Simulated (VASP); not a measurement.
All values below come from PBE GGA, VASP's PBE PAW potentials (set 64) (plane waves; VASP).

A VASP calculation is set up with these files.

INCAR:
```
SYSTEM = SiNi
PREC = Accurate
ENCUT = 300
EDIFF = 1E-6
NELM = 100
ALGO = Normal
LREAL = .FALSE.
LASPH = .TRUE.
ISMEAR = 0
SIGMA = 0.2
GGA = PE
LMAXMIX = 4
LWAVE = .FALSE.
LCHARG = .FALSE.
ISIF = 3
IBRION = 2
NSW = 50
EDIFFG = -0.01
```

KPOINTS:
```
kpoints
0
G
  5 8 5
```

**POSCAR**
```
SiNi
1
    5.2191770000     0.0000000000     0.0000000000
    0.0000000000     3.3714520000     0.0000000000
    0.0000000000     0.0000000000     5.6538840000
Si Ni
4 4
Direct
  0.8210900000   0.7500000000   0.5823200000
  0.1789100000   0.2500000000   0.4176800000
  0.6789100000   0.2500000000   0.0823200000
  0.3210900000   0.7500000000   0.9176800000
  0.5079500000   0.2500000000   0.6885200000
  0.4920500000   0.7500000000   0.3114800000
  0.9920500000   0.7500000000   0.1885200000
  0.0079500000   0.2500000000   0.8114800000
```

POTCAR, in this order: Si Ni (PBE.64 set). Program: vasp_std.

At this cut-off the stress carries a Pulay error, which pulls relaxed volumes low.

Q: Predict the energy per atom (σ→0), volume per atom, band gap (on the k-mesh).

A: 
The energy per atom (σ→0) is -5.953 eV/atom. The band gap (on the k-mesh) is none (metal, semimetal or under 0.01 eV). The volume per atom comes out as 12.21 Å³/atom.

### OSZICAR
```
...
DAV:   1    -0.476388690237E+02   -0.24235E-04   -0.15498E-03  2971   0.211E-01    0.131E-02
DAV:   2    -0.476388714535E+02   -0.24298E-05   -0.52025E-05  3684   0.673E-02    0.823E-03
DAV:   3    -0.476388705058E+02    0.94778E-06   -0.54949E-06  3008   0.285E-02
  20 F= -.47638871E+02 E0= -.47621659E+02  d E =-.257520E-04
       N       E                     dE             d eps       ncg     rms          rms(c)
DAV:   1    -0.476388720243E+02   -0.57078E-06   -0.31694E-04  2977   0.989E-02    0.680E-03
DAV:   2    -0.476388722313E+02   -0.20700E-06   -0.92151E-06  3629   0.268E-02
  21 F= -.47638872E+02 E0= -.47621652E+02  d E =-.274775E-04
```

The structure comes from a computed database's SiNi entry (orthorhombic, Pnma). This run relaxes it. Symmetry was kept, so distortions that lower it aren't found. The run is one of a series of settings (EDIFFG = -0.01, IBRION = 2, ISIF = 3, NSW = 50 against the base run), some of them coarse on purpose. The run is not spin-polarised, so no magnetic state was tried.
